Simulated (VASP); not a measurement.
The input files of a VASP run:

File POSCAR:
```
TiS2
1
    1.7050000000    -2.9531470000     0.0000000000
    1.7050000000     2.9531470000     0.0000000000
    0.0000000000     0.0000000000     5.7000000000
Ti S
1 2
Direct
  0.0000000000   0.0000000000   0.0000000000
  0.3333330000   0.6666670000   0.2500000000
  0.6666670000   0.3333330000   0.7500000000
```

KPOINTS:
```
Automatic mesh
0
Gamma
8 8 4
0 0 0
```

INCAR:
```
SYSTEM = TiS2
PREC = Accurate
ENCUT = 180
EDIFF = 1E-6
NELM = 100
ALGO = Normal
LREAL = .FALSE.
LASPH = .TRUE.
ISMEAR = 1
SIGMA = 0.1
GGA = PE
LMAXMIX = 4
LWAVE = .FALSE.
LCHARG = .FALSE.
ISIF = 3
IBRION = 2
NSW = 40
EDIFFG = -0.01
```

POTCAR, in this order: Ti_sv S (PBE.64 set). Program: vasp_std.

What VASP printed:

standard output:
```
...
DAV:   3    -0.208598983372E+02    0.14409E-01   -0.18761E-01  1304   0.239E+00    0.678E-01
DAV:   4    -0.208556530902E+02    0.42452E-02   -0.50417E-02  1408   0.187E+00    0.294E-01
DAV:   5    -0.208566573566E+02   -0.10043E-02   -0.27598E-03  1648   0.302E-01    0.195E-01
DAV:   6    -0.208573289242E+02   -0.67157E-03   -0.13109E-03  1784   0.173E-01    0.821E-02
DAV:   7    -0.208574062940E+02   -0.77370E-04   -0.26080E-04  1728   0.720E-02    0.234E-02
DAV:   8    -0.208574224346E+02   -0.16141E-04   -0.13236E-05  1280   0.230E-02    0.770E-03
DAV:   9    -0.208574241513E+02   -0.17167E-05   -0.11152E-06   640   0.647E-03    0.194E-03
DAV:  10    -0.208574255087E+02   -0.13573E-05   -0.30729E-07   608   0.357E-03    0.790E-04
DAV:  11    -0.208574254794E+02    0.29254E-07   -0.12015E-07   632   0.239E-03
  11 F= -.20857425E+02 E0= -.20857307E+02  d E =0.622487E-02
 trial-energy change:    0.006225  1 .order    0.006466   -0.015920    0.028853
 bond charge predicted
       N       E                     dE             d eps       ncg     rms          rms(c)
DAV:   1    -0.208931908239E+02   -0.35765E-01   -0.10791E+00  1224   0.126E+01    0.154E+00
DAV:   2    -0.208726344007E+02    0.20556E-01   -0.14614E-01  1256   0.388E+00    0.527E-01
DAV:   3    -0.208678077490E+02    0.48267E-02   -0.73299E-02  1304   0.151E+00    0.449E-01
DAV:   4    -0.208657489395E+02    0.20588E-02   -0.21174E-02  1432   0.121E+00    0.186E-01
DAV:   5    -0.208661294559E+02   -0.38052E-03   -0.11525E-03  1688   0.188E-01    0.130E-01
DAV:   6    -0.208664699572E+02   -0.34050E-03   -0.50853E-04  1800   0.113E-01    0.496E-02
DAV:   7    -0.208665298138E+02   -0.59857E-04   -0.10504E-04  1728   0.499E-02    0.181E-02
DAV:   8    -0.208665251682E+02    0.46456E-05   -0.63385E-06  1216   0.191E-02    0.377E-03
DAV:   9    -0.208665234942E+02    0.16740E-05   -0.30274E-07   576   0.502E-03    0.184E-03
DAV:  10    -0.208665229545E+02    0.53975E-06   -0.97101E-08   584   0.263E-03
  12 F= -.20866523E+02 E0= -.20866265E+02  d E =-.287260E-02
 ZBRENT: interpolating
 bond charge predicted
       N       E                     dE             d eps       ncg     rms          rms(c)
DAV:   1    -0.208665260916E+02   -0.25973E-05   -0.14185E-04  1280   0.144E-01    0.179E-02
DAV:   2    -0.208665242831E+02    0.18084E-05   -0.20418E-05  1312   0.453E-02    0.617E-03
DAV:   3    -0.208665227557E+02    0.15274E-05   -0.10310E-05  1168   0.180E-02    0.531E-03
DAV:   4    -0.208665221409E+02    0.61483E-06   -0.28887E-06   896   0.149E-02
  13 F= -.20866522E+02 E0= -.20866262E+02  d E =-.287179E-02
 ZBRENT: accuracy reached
 bond charge predicted
       N       E                     dE             d eps       ncg     rms          rms(c)
DAV:   1    -0.208666712310E+02   -0.14848E-03   -0.74015E-03  1216   0.963E-01    0.757E-02
DAV:   2    -0.208666310660E+02    0.40165E-04   -0.12714E-03  1272   0.236E-01    0.624E-02
DAV:   3    -0.208665865347E+02    0.44531E-04   -0.43754E-04  1416   0.145E-01    0.342E-02
DAV:   4    -0.208665805905E+02    0.59442E-05   -0.19125E-05  1528   0.359E-02    0.114E-02
DAV:   5    -0.208665812643E+02   -0.67384E-06   -0.45889E-06  1256   0.161E-02
  14 F= -.20866581E+02 E0= -.20866340E+02  d E =-.591234E-04
 trial-energy change:   -0.000059  1 .order   -0.000055   -0.000138    0.000027
 bond charge predicted
       N       E                     dE             d eps       ncg     rms          rms(c)
DAV:   1    -0.208665856477E+02   -0.50571E-05   -0.20049E-04  1216   0.158E-01    0.128E-02
DAV:   2    -0.208665842236E+02    0.14241E-05   -0.36727E-05  1288   0.403E-02    0.106E-02
DAV:   3    -0.208665835237E+02    0.69987E-06   -0.12725E-05  1384   0.248E-02    0.545E-03
DAV:   4    -0.208665828270E+02    0.69668E-06   -0.50544E-07   568   0.631E-03
  15 F= -.20866583E+02 E0= -.20866339E+02  d E =-.606861E-04
 bond charge predicted
       N       E                     dE             d eps       ncg     rms          rms(c)
DAV:   1    -0.208667218823E+02   -0.13836E-03   -0.43435E-03  1176   0.740E-01    0.979E-02
DAV:   2    -0.208666447300E+02    0.77152E-04   -0.15836E-03  1456   0.327E-01    0.574E-02
DAV:   3    -0.208665961242E+02    0.48606E-04   -0.52330E-04  1312   0.140E-01    0.235E-02
DAV:   4    -0.208665889560E+02    0.71682E-05   -0.59101E-05  1176   0.657E-02    0.135E-02
DAV:   5    -0.208665910688E+02   -0.21128E-05   -0.54771E-06  1288   0.108E-02    0.798E-03
DAV:   6    -0.208665907481E+02    0.32072E-06   -0.19058E-06   856   0.678E-03
  16 F= -.20866591E+02 E0= -.20866349E+02  d E =-.792103E-05
 trial-energy change:   -0.000008  1 .order   -0.000012   -0.000029    0.000005
 reached required accuracy - stopping structural energy minimisation
```

**OUTCAR**
```
------------------------ aborting loop because EDIFF is reached ----------------------------------------
  FORCE on cell =-STRESS in cart. coord.  units (eV):
  Direction    XX          YY          ZZ          XY          YZ          ZX
  --------------------------------------------------------------------------------------
  Total       -0.0223644     -0.0223644     -0.0002217      0.0000000     -0.0000000      0.0000000
  in kB       -0.7824555     -0.7824557     -0.0077555      0.0000000     -0.0000000      0.0000000
  external PRESSURE =      -0.5242223 kB  Pullay stress =       0.0000000 kB
  volume of cell :       45.79
      direct lattice vectors                 reciprocal lattice vectors
     1.597018731 -2.766117884 -0.000000000     0.313083366 -0.180758746  0.000000000
     1.597018731  2.766117884  0.000000000     0.313083366  0.180758746 -0.000000000
     0.000000000  0.000000000  5.183192718    -0.000000000 -0.000000000  0.192931279
  FREE ENERGIE OF THE ION-ELECTRON SYSTEM (eV)
  ---------------------------------------------------
  free  energy   TOTEN  =       -20.8665907481 eV

  energy  without entropy=      -20.8658661555  energy(sigma->0) =      -20.86634922

 reached required accuracy - stopping structural energy minimisation
```
(Selected blocks of OUTCAR.)

From input and log, find the fault in this run and mend it.

The cause: ENCUT is too low for a cell relaxation, so Pulay stress biases the volume. The run ends without an error. Against the sound run, the energy per atom (σ→0) decreases by 0.309 eV/atom; the pressure decreases by 0.04 GPa; the volume drops by 26 %. To mend it, set ENCUT = 400.

The mended run (PBE GGA, plane waves, VASP's PBE PAW potentials (set 64)) converges, and its OSZICAR ends with
```
  10 F= -.19941053E+02 E0= -.19940848E+02  d E =-.724686E-03
```

The compound is TiS2 in the 1T layered structure.
